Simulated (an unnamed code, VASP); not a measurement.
## Ga2SbP (alpha-NaFeO2 type (invented)) in two plane-wave programs

Wanted: the spread between two codes on one cell, functional and k mesh. The cell is generated by rule, not measured, and may not be a known phase. The two relaxations start from unlike cells of this crystal (the structure described is the unnamed code's start), so only their ends are compared.

Program: the unnamed code. Level of theory: plane waves, with VASP 6.6.1 beside it; PBE. Results are calculated unless marked as measured.

## Step 1: The starting structure

The structure is trigonal, space group R-3m (No. 166). The conventional cell has a = 3.776 Å, b = 3.776 Å, c = 18.498 Å, α = 90.00°, β = 90.00°, γ = 120.00°. Nearest to P lie 6 Ga at 2.67 Å. Sb has 6 Ga at 2.67 Å nearest. Nearest to Ga lie 3 P at 2.67 Å and 3 Sb at 2.67 Å. Farther neighbours are not listed.

## Step 2: VASP: relaxation of cell and atoms, PBE

The relaxed volume is the usual yardstick between codes: in a stiff, nearly cubic crystal its relative difference is about their pressure difference at one cell divided by the bulk modulus.

Lines of VASP's logs that name or quote its potential files are left out.

The input, INCAR:

```
SYSTEM = Ga2SbP
PREC = Accurate
ENCUT = 500
EDIFF = 1E-07
NELM = 120
ISMEAR = 0
SIGMA = 0.1
LREAL = .FALSE.
ALGO = Normal
GGA = PE
NBANDS = 24
LORBIT = 11
LWAVE = .FALSE.
LCHARG = .FALSE.
ISIF = 3
IBRION = 2
NSW = 80
EDIFFG = -0.005
LASPH = .TRUE.
GGA_COMPAT = .FALSE.
NELMIN = 4
KPAR = 2
```

The input, POSCAR:

```
Ga2SbP
1.0
    1.8672365717      1.0780496565      6.8580535855
   -1.8672365717      1.0780496565      6.8580535855
    0.0000000000     -2.1560993130      6.8580535855
P Sb Ga
1 1 2
Direct
    0.0000000000      0.0000000000      0.0000000000
    0.5000000000      0.5000000000      0.5000000000
    0.2662237421      0.2662237421      0.2662237421
    0.7337762579      0.7337762579      0.7337762579
```

The input, KPOINTS:

```
Automatic mesh
0
Gamma
6 6 6
0 0 0
```

Potentials, in the order of the species: P, Sb and Ga_d (PBE family, release 64).

Started as:

```sh
mpirun -np 2 vasp_std
```

Numbers of over 12 decimals in the logs are rounded to 6 here.

The log of the run:

```text
[banner, memory and clock lines left out]
running    2 mpi-ranks, on    1 nodes
 distrk:  each k-point on    1 cores,    2 groups
 distr:  one band on    1 cores,    1 groups

 POSCAR found type information on POSCAR P SbGa
 POSCAR found :  3 types and       4 ions
 LDA part: xc-table for (Slater+PW92), standard interpolation
 POSCAR, INCAR and KPOINTS ok, starting setup
 FFT: planning ... GRIDC
 FFT: planning ... GRID_SOFT
 FFT: planning ... GRID
 WAVECAR not read
 entering main loop
       N       E                     dE             d eps       ncg     rms          rms(c)
DAV:   1     0.219331915317E+03    0.21933E+03   -0.16558E+04  1544   0.209E+03
DAV:   2     0.620937245113E+01   -0.21312E+03   -0.20784E+03  1720   0.447E+02
DAV:   3    -0.151417756191E+02   -0.21351E+02   -0.21005E+02  1872   0.112E+02
DAV:   4    -0.157618280470E+02   -0.62005E+00   -0.61879E+00  1880   0.206E+01
DAV:   5    -0.157770899453E+02   -0.15262E-01   -0.15259E-01  1976   0.295E+00    0.463E+00
DAV:   6    -0.154162596823E+02    0.36083E+00   -0.11264E+00  2240   0.957E+00    0.279E+00
DAV:   7    -0.154235305143E+02   -0.72708E-02   -0.27988E-01  1760   0.273E+00    0.140E+00
DAV:   8    -0.154222913170E+02    0.12392E-02   -0.18551E-02  1976   0.127E+00    0.473E-01
DAV:   9    -0.154223783995E+02   -0.87082E-04   -0.38166E-03  1912   0.432E-01    0.138E-01
DAV:  10    -0.154223944086E+02   -0.16009E-04   -0.30559E-04  1912   0.116E-01    0.982E-02
DAV:  11    -0.154224329876E+02   -0.38579E-04   -0.14829E-04  2024   0.661E-02    0.238E-02
DAV:  12    -0.154224256975E+02    0.72901E-05   -0.40557E-05  2152   0.417E-02    0.150E-02
DAV:  13    -0.154224257305E+02   -0.33026E-07   -0.97777E-06  1800   0.149E-02    0.462E-03
DAV:  14    -0.154224257288E+02    0.17226E-08   -0.41955E-07  1640   0.399E-03
   1 F= -.15422426E+02 E0= -.15421204E+02  d E =-.154224E+02
 curvature:   0.00 expect dE= 0.000E+00 dE for cont linesearch  0.000E+00
 trial: gam= 0.00000 g(F)=  0.209E-06 g(S)=  0.454E-04 ort = 0.000E+00 (trialstep = 0.100E+01)
 search vector abs. value=  0.456E-04
 bond charge predicted
       N       E                     dE             d eps       ncg     rms          rms(c)
DAV:   1    -0.154228571180E+02   -0.43139E-03   -0.61204E-03  1984   0.112E+00    0.120E-01
DAV:   2    -0.154225432716E+02    0.31385E-03   -0.79155E-04  1936   0.440E-01    0.566E-02
DAV:   3    -0.154224571224E+02    0.86149E-04   -0.11100E-04  2128   0.152E-01    0.129E-02
DAV:   4    -0.154224485744E+02    0.85480E-05   -0.15455E-05  1864   0.384E-02    0.384E-03
DAV:   5    -0.154224473974E+02    0.11770E-05   -0.11821E-06  2288   0.994E-03    0.116E-03
DAV:   6    -0.154224472706E+02    0.12674E-06   -0.16595E-07  1080   0.512E-03    0.334E-04
DAV:   7    -0.154224472883E+02   -0.17660E-07   -0.23412E-08   976   0.174E-03
   2 F= -.15422447E+02 E0= -.15421221E+02  d E =-.215595E-04
 trial-energy change:   -0.000022  1 .order   -0.000020   -0.000046    0.000005
 step:   0.9085(harm=  0.8943)  dis= 0.00006  next Energy=   -15.422448 (dE=-0.218E-04)
 reached required accuracy - stopping structural energy minimisation
```

From OUTCAR (step 2):

```text
ion  position               nearest neighbor table
   1  0.000  0.000  0.000-   4 2.56   4 2.56   3 2.56   3 2.56   4 2.56   3 2.56
   2  0.500  0.500  0.500-   3 2.97   3 2.97   4 2.97   4 2.97   3 2.97   4 2.97
   3  0.266  0.266  0.266-   1 2.56   1 2.56   1 2.56   2 2.97   2 2.97   2 2.97
   4  0.734  0.734  0.734-   1 2.56   1 2.56   1 2.56   2 2.97   2 2.97   2 2.97

  LATTYP: Found a trigonal (rhomboedric) cell.
 ALAT       =     7.1889959284
 COS(alpha) =     0.8650750459

 Subroutine GETGRP returns: Found 12 space group operations
 (whereof 12 operations were pure point group operations)

The static configuration has the point symmetry D_3d.

 Found     32 irreducible k-points:

   k-points           NKPTS =     32   k-points in BZ     NKDIM =     32   number of bands    NBANDS=     24

   dimension x,y,z NGX =    54 NGY =   54 NGZ =   54
   dimension x,y,z NGXF=   108 NGYF=  108 NGZF=  108

   ENCUT  =  500.0 eV  36.75 Ry    6.06 a.u.  13.11 13.11 13.11*2*pi/ulx,y,z

   NELECT =      36.0000    total number of electrons

 k-points in reciprocal lattice and weights: Automatic mesh
   0.00000000  0.00000000  0.00000000       0.005
   0.16666667  0.00000000  0.00000000       0.028
   0.33333333  0.00000000  0.00000000       0.028
   0.50000000 -0.00000000  0.00000000       0.014
   0.16666667  0.16666667  0.00000000       0.028
   0.33333333  0.16666667  0.00000000       0.056
   0.50000000  0.16666667  0.00000000       0.056
  -0.33333333  0.16666667  0.00000000       0.056
  -0.16666667  0.16666667  0.00000000       0.028
[...]
-0.33333333  0.50000000  0.33333333       0.028
   0.50000000  0.50000000  0.50000000       0.005

 average (electrostatic) potential at core
       1 -82.0737       2 -86.2389       3 -63.9270       4 -63.9270

 E-fermi :   6.5645

 k-point     1 :       0.0000    0.0000    0.0000
  band No.  band energies     occupation
    ...
     13      -1.3772      2.00000
     14       5.5364      2.00000
     15       5.9526      2.00000
     16       5.9526      2.00000
     17       6.2409      2.00000
     18       8.5212      0.00000
     19       8.5212      0.00000
     20       9.4927      0.00000
     21       9.4927      0.00000
     22       9.6886      0.00000
    ...

 k-point     2 :       0.1667    0.0000    0.0000
  band No.  band energies     occupation
    ...
     13      -0.9570      2.00000
     14       3.5620      2.00000
     15       5.3298      2.00000
     16       5.3732      2.00000
     17       5.5537      2.00000
     18       7.6279      0.00000
     19       8.0290      0.00000
     20       8.3191      0.00000
     21      10.6535      0.00000
     22      10.7160      0.00000
    ...

 k-point     3 :       0.3333    0.0000    0.0000
  band No.  band energies     occupation
    ...
     14       1.2840      2.00000
     15       2.6198      2.00000
     16       4.5872      2.00000
     17       5.2733      2.00000
     18       6.3853      1.98875
     19       6.6416      0.27593
     20       7.2426      0.00000
     21      10.5242      0.00000
     22      11.0233      0.00000
     23      11.6784      0.00000
    ...

  Total       -0.0120741     -0.0120741      0.0021259      0.0000000     -0.0000000      0.0000000
  in kB       -0.2332748     -0.2332749      0.0410720      0.0000000     -0.0000000      0.0000000
  external PRESSURE =      -0.1418259 kB  Pullay stress =       0.0000000 kB

  energy-cutoff  :      500.00
  volume of cell :       82.93
      direct lattice vectors                 reciprocal lattice vectors
     1.867731505  1.078335407  6.862429215     0.267704431  0.154559208  0.048573664
    -1.867731505  1.078335407  6.862429215    -0.267704431  0.154559208  0.048573664
     0.000000000 -2.156670813  6.862429215     0.000000000 -0.309118417  0.048573664

 POSITION                                       TOTAL-FORCE (eV/Angst)
 -----------------------------------------------------------------------------------
      0.00000     -2.15667      6.86243         0.000000     -0.000000      0.000000
      0.00000      0.00000     10.29364         0.000000     -0.000000      0.000000
      0.00000      0.00000      5.48075         0.000000      0.000000      0.002447
      0.00000      0.00000     15.10653         0.000000      0.000000     -0.002447
 -----------------------------------------------------------------------------------
    total drift:                               -0.000000     -0.000000     -0.000000

  FREE ENERGIE OF THE ION-ELECTRON SYSTEM (eV)
  ---------------------------------------------------
  free  energy   TOTEN  =       -15.4224472883 eV

  energy  without entropy=      -15.4199956078  energy(sigma->0) =      -15.42122145

 reached required accuracy - stopping structural energy minimisation

 total charge
# of ion       s       p       d       tot
------------------------------------------
    1        1.060   1.413   0.000   2.474
    2        1.216   1.132   0.031   2.379
    3        0.953   0.597   9.982  11.532
    4        0.953   0.597   9.982  11.532
--------------------------------------------------
tot          4.181   3.739  19.996  27.917

[... 3 further parts left out ...]
```

## Step 3: unnamed code: relaxation of cell and atoms, PBE

The unnamed code runs on its default PAW (the set named soft_2) files.

Its own start cell and the same functional, mesh and smearing now go to the unnamed code, which takes its cutoff from its data sets.

The input, input.yaml:

```yaml
crystal:
  lattice:
    - [1.887975, 1.090023, 6.166101]
    - [-1.887975, 1.090023, 6.166101]
    - [0.0, -2.180046, 6.166101]
  atoms:
    - { symbol: P, position: [1.0, 0.0, 0.0] }
    - { symbol: Sb, position: [0.5, 0.5, 0.5] }
    - { symbol: Ga, position: [0.25, 0.25, 0.25] }
    - { symbol: Ga, position: [0.75, 0.75, 0.75] }
kpoints:
  mp_grid: { grid: [6, 6, 6] }
hamiltonian:
  xc: pbe
scf:
  occupations: { method: gaussian, width: 0.1 }
output:
  forces: true
  stress: true
  eigenvalues: true
relax:
  adjacent_minimum: "off"
  f_tol: 0.05
  max_steps: 80
  cell: { stress_tol: 0.5 }
```

Started as:

```sh
dft run input.yaml --threads 2 --pin off --max-ram 5120MiB --backend cpu --events-out ev --progress --plain --runs-dir out
```

The log of the run:

```text
The last accepted step is kept in <dir> (removed where the run ends without a failure and the disk answers)
basis.fft_grid_basis auto: the FFT boxes are laid along the combinations [[1, 0, -1], [0, 1, -1], [0, 0, 1]] of the cell's own vectors, 3.776, 3.776 and 6.540 Å long. The dense box has 27×27×45 points. Along the cell's own vectors, as sized, it would have 45×45×45, 2.78 times as many. Of the 12 symmetry operations that the crystal satisfies within crystal.symmetry.tolerance (time reversal apart; of a slab, those that [...]
Engine: dft, x86_64-unknown-linux-gnu
Pseudopotentials: kind: paw
Pseudopotential: P, paw, valence charge 5, recommended cutoff 420 eV (normal), P.paw
Pseudopotential: Sb, paw, valence charge 15, recommended cutoff 420 eV (normal), Sb.paw
Pseudopotential: Ga, paw, valence charge 13, recommended cutoff 420 eV (normal), Ga.paw
Functional definition: PBE
  parameter kappa = 0.804
  parameter beta = 0.066725
  exchange = pbe_x(kappa = kappa, mu = beta*pi^2/3)
  correlation = pbe_c(beta = beta)
Crystal: 4 atoms, lattice volume = 76.137 Å³
Basis set: ecut = 420 eV, 1479 PW (Γ), FFT grids on a1−a3, a2−a3, a3, exchange–correlation on 54×54×90 points (8 copies of the dense FFT grid, shifted against one another)
Bands: 28, of which v1, the nominal top of the filled ones, is band 23 counted from 1 (22 counted from 0)
Symmetry: 12 space group operations
Space group: R-3m (ITA 166), of the structure as read, at distance tolerance 4.2e-5 Å
k-points: 32 of 216
Non-local potential: P, projectors of the file, l = 0: 2, l = 1: 2, l = 2: 2
Non-local potential: Sb, projectors of the file, l = 0: 2, l = 1: 2, l = 2: 2, l = 3: 2
Non-local potential: Ga, projectors of the file, l = 0: 2, l = 1: 2, l = 2: 3, l = 3: 1
PAW form: soft (Blöchl's): semilocal exchange-correlation on the pseudo side does not see the compensation charge
PAW one-centre angular grid: P, 110 points (default); XC on 64 Gauss nodes
PAW one-centre angular grid: Sb, 590 points (default); XC on 64 Gauss nodes
PAW one-centre angular grid: Ga, 590 points (default); XC on 64 Gauss nodes
Initial density: superposition of atomic densities (neutral atoms: chi_scale 0, normalization atom), corrected by the library's trained network
Initial wavefunctions: pseudopotential atomic-orbital guess
Functional: x = pbe(κ = 0.804, μ = 0.219515), c = pbe(β = 0.066725)
SCF iter   1: F=—  HF=-14805.506416 eV  |F-HF|=—  |Δ(HF+E_count)|=         —  Δρ=1.82e-3  dr2=4.28e-3  ethr=1.77e-3  ⟨swp⟩=6.4  Hψ=4024  notcnv=0
preconditioner: auto → Kerker (q_TF=auto, 2.509 Å⁻¹)  [metal: Δε(μ)=0.045 eV  Ē_g=13.923 eV  σ=0.100 eV  W_gap=0.25  n_scr=22 (ndim 8)  ℏωp=25.5 eV  f_vac=0.000  D(μ)=2.45/eV (n_scr^D=22)]
SCF iter   2: F=—  HF=-14805.503463 eV  |F-HF|=—  |Δ(HF+E_count)|=   2.95e-3  Δρ=1.60e-3  dr2=2.22e-3  ethr=9.31e-6  ⟨swp⟩=2.3  Hψ=1866  notcnv=0
SCF iter   3: F=—  HF=-14805.503312 eV  |F-HF|=—  |Δ(HF+E_count)|=   1.52e-4  Δρ=6.27e-4  dr2=4.45e-4  ethr=4.83e-6  ⟨swp⟩=2.0  Hψ=1410  notcnv=0
SCF iter   4: F=—  HF=-14805.503079 eV  |F-HF|=—  |Δ(HF+E_count)|=   2.33e-4  Δρ=5.07e-4  dr2=7.34e-5  ethr=9.68e-7  ⟨swp⟩=2.0  Hψ=1448  notcnv=0
SCF iter   5: F=—  HF=-14805.503037 eV  |F-HF|=—  |Δ(HF+E_count)|=   4.21e-5  Δρ=1.88e-4  dr2=1.29e-5  ethr=1.60e-7  ⟨swp⟩=2.0  Hψ=1489  notcnv=0
SCF iter   6: F=—  HF=-14805.503034 eV  |F-HF|=—  |Δ(HF+E_count)|=   2.88e-6  Δρ=2.58e-5  dr2=6.73e-7  ethr=2.80e-8  ⟨swp⟩=2.4  Hψ=1385  notcnv=0
SCF iter   7: F=—  HF=-14805.503034 eV  |F-HF|=—  |Δ(HF+E_count)|=   1.99e-7  Δρ=1.33e-5  dr2=1.03e-7  ethr=1.46e-9  ⟨swp⟩=2.0  Hψ=1604  notcnv=0
SCF iter   8: F=-14805.503034 eV  HF=-14805.503034 eV  |F-HF|=1.49e-8  |Δ(HF+E_count)|=   2.00e-8  Δρ=4.58e-6  dr2=1.14e-8  ethr=2.17e-10  ⟨swp⟩=6.9  Hψ=3478  notcnv=0
SCF 1 converged in 8 iterations: F = -14805.503034 eV  dr2 = 1.14e-8
  greatest PAW one-centre occupation: 0.996 electrons in one spin orbital (limit 2), on the Sb atom at site 1 (counted from 0), in its partial waves of l = 2
relax step   1: F+E_penalty+E_count = -14805.50303391 eV  Δ(F+E_penalty+E_count) = +0.000e0 eV  max|allowed force component| = 2.105e0 eV/Å  Δτ_max = 0.0000 Å  P = +8.439 GPa  Ω = 76.137 Å³  (8 SCF iters, dr2 threshold 1.00e-7 eV, accepted)
[...]
relax step   3: F+E_penalty+E_count = -14806.27488883 eV  Δ(F+E_penalty+E_count) = -1.408e-1 eV  max|allowed force component| = 1.346e-1 eV/Å  Δτ_max = 0.1030 Å  P = +1.356 GPa  Ω = 81.110 Å³  energy of the carried Pulay correction = -1.489e-3 eV  (7 SCF iters, dr2 threshold 4.00e-7 eV, accepted)
[...]
relax step   4: F+E_penalty+E_count = -14806.30448852 eV  Δ(F+E_penalty+E_count) = -2.960e-2 eV  max|allowed force component| = 2.770e-2 eV/Å  Δτ_max = 0.0038 Å  P = -0.312 GPa  Ω = 83.165 Å³  energy of the carried Pulay correction = -2.078e-3 eV  (6 SCF iters, dr2 threshold 4.00e-7 eV, accepted)
[...]
relax step   5: F+E_penalty+E_count = -14806.30758340 eV  Δ(F+E_penalty+E_count) = -3.095e-3 eV  max|allowed force component| = 4.755e-3 eV/Å  Δτ_max = 0.0027 Å  P = -0.039 GPa  Ω = 82.810 Å³  energy of the carried Pulay correction = -1.977e-3 eV  (5 SCF iters, dr2 threshold 4.00e-7 eV, accepted)
[...]
relax step   6: F+E_penalty+E_count = -14806.31216172 eV  Δ(F+E_penalty+E_count) = -4.578e-3 eV  max|allowed force component| = 4.605e-3 eV/Å  Δτ_max = 0.0000 Å  P = +0.046 GPa  Ω = 82.810 Å³  stress off target by 2.01e-1 GPa  SCF on the basis re-selected at this cell (its energy is not comparable with the rows above)  (5 SCF iters)
basis re-selected at this cell: Δ(F+E_penalty+E_count) = -4.578e-3 eV, ΔP = +0.085 GPa vs the last step (what re-selecting the basis moved, of the pressure what is left beyond the Pulay correction that the steps carried, after the strain that the cell walked since its last selection, with what the two solves' SCF thresholds leave and, on support functions, any second-order correction that the steps lacked; it is no measure of the basis error at this ecutwfc). The dense FFT grid was sized anew with the basis: this SCF ran on 25×25×48 points, the steps before it on 27×27×45, so part of this shift can come from that change (see relax.cell in the input reference). [rest of the remark cut]
SCF converged after 5 iterations
Free energy (F): -14806.312162 eV
Harris-Foulkes:  -14806.312162 eV  (|F-HF|=1.26e-9)
Internal energy: -14806.309725 eV  (E = F + TS)
E sigma→0 (E₀):  -14806.310943 eV
Entropy (-TS):   -0.002437 eV (-0.609 meV/atom)
Fermi energy:    9.735913 eV
--- Per-component energies (eV) ---
  E_band       = -221.072064
  E_kinetic    = 506.296178
  E_local      = -5376.634181  (includes V_loc(G=0)·N_el)
  E_nonlocal   = 1243.457801
  E_hartree    = 2499.276533
  E_xc         = -337.872396
  E_vxc        = -272.534671  (∫ρ·V_xc dr)
  E_paw        = -9119.816959  (= ΣΔE_a)
  E_vpaw       = -1320.210841  (= ΣTr[D̂ρ^β])
  E_aug_tail   = -0.000250  (compensation charges beyond the density's cutoff)
  E_ewald      = -4221.016450
  E_smearing   = -0.002437  (= −TS)
  E_closure    = -0.000000  (closes the sum)
  Σ components = -14806.312162   (vs F -14806.312162, Δ=0.00e0)
--- Forces (eV/Å), atoms counted from 1 ---
  atom   1  P     -0.00000000     0.00000000    -0.00000000
  atom   2  Sb     0.00000000     0.00000000    -0.00000000
  atom   3  Ga     0.00000000    -0.00000000     0.00460506
  atom   4  Ga    -0.00000000     0.00000000    -0.00460506
  max |Σ_I F_I| component: 4.63e-18 eV/Å
--- Stress (GPa, compression-positive) ---
       -0.032170      -0.000000      -0.000000
       -0.000000      -0.032170      -0.000000
       -0.000000      -0.000000       0.201278
  P = ⅓ Tr σ = 0.0456 GPa (0.456 kbar)
--- Band table (eV; the first three rows and the last of 32) ---
  k-point 0: bands = [... 19 lower, 9.1197, 9.1197, 9.4408, 11.6819, 11.6819, 12.6528, 12.6528, 12.8581, ... 1 higher]
  k-point 1: bands = [... 19 lower, 8.5045, 8.5403, 8.7412, 10.7889, 11.1967, 11.5184, 13.8366, 13.8793, ... 1 higher]
  k-point 2: bands = [... 19 lower, 5.7891, 7.7546, 8.4568, 9.5663, 9.8039, 10.4202, 13.7370, 14.2134, ... 1 higher]
  k-point 31: bands = [... 19 lower, 9.1090, 9.1090, 11.3904, 11.3904, 11.7404, 13.1459, 13.5784, 13.5784, ... 1 higher]
--- Relaxed structure (5 steps of the walk, 5 accepted, 1 SCFs on fresh bases) ---
  F+E_penalty+E_count = -14806.31216172 eV   max|allowed force component| = 4.605e-3 eV/Å   (the final SCF, on the basis selected at the relaxed cell)
  cell:  # Å, volume = 82.8099 Å³
    - [1.868392, 1.078717, 6.847872]
    - [-1.868392, 1.078717, 6.847872]
    - [0, -2.157433, 6.847872]
  atoms:
    - { symbol: P, position: [1.0, 0.0, -5.551115123125783e-17] }
    - { symbol: Sb, position: [0.5, 0.5, 0.5] }
    - { symbol: Ga, position: [0.266171, 0.266171, 0.266171] }
    - { symbol: Ga, position: [0.733829, 0.733829, 0.733829] }
```

Wall time 9.2 s (2 threads of Intel Xeon Platinum 8488C (Sapphire Rapids), shared host); peak memory 0.48 GiB.

## Step 4: Differences

Known differences besides the potentials themselves: the data sets hold 46 valence electrons in the unnamed code (on its default PAW (the set named soft_2) files) and 36 in VASP; the cutoff is 420 eV in the unnamed code and 500 eV in VASP; the unnamed code adds a Pulay correction to the stress that steers its cell, VASP none. Total energies have different zeros and are not compared.

Compared:

| quantity | unnamed code | VASP | difference |
| --- | --- | --- | --- |
| volume (Å³) | 82.81 | 82.93 | -0.14 % |
| edge a after relaxation, in the typed setting (Å) | 7.180 | 7.193 | -0.19 % |

## Step 5: Summary of results

```json
{
 "difference in edge a after relaxation, in the typed setting (relaxation of cell and atoms, PBE)": "-0.19 %"
}
```

What this shows: The difference in edge a after relaxation, in the typed setting is -0.19 % (relaxation of cell and atoms, PBE), within the 1.2 % picked in this series as the mark of a large difference, as far as the stopping tolerances let one tell. The data sets hold unlike numbers of valence electrons (46 in the unnamed code and 36 in VASP), so part of the differences may come from the potentials. Such differences can come from data sets, numerical settings and the points named under the comparisons, not from the functional's error against experiment.

[Lines on the potential files, build, host, timing and source positions are cut from VASP's logs without a mark.]

[Logs are printed without paths, hosts, clocks, repeated set-up lines and the standing remarks that a program may print on its own settings, such as how far it seeks lower states.]

[Hosts, paths, dates, database ids (printed as entryN), source tags and the programs' standing remarks are cut or masked in the printed files.]

[VASP runs that did not converge can be left out without a line of their own.]
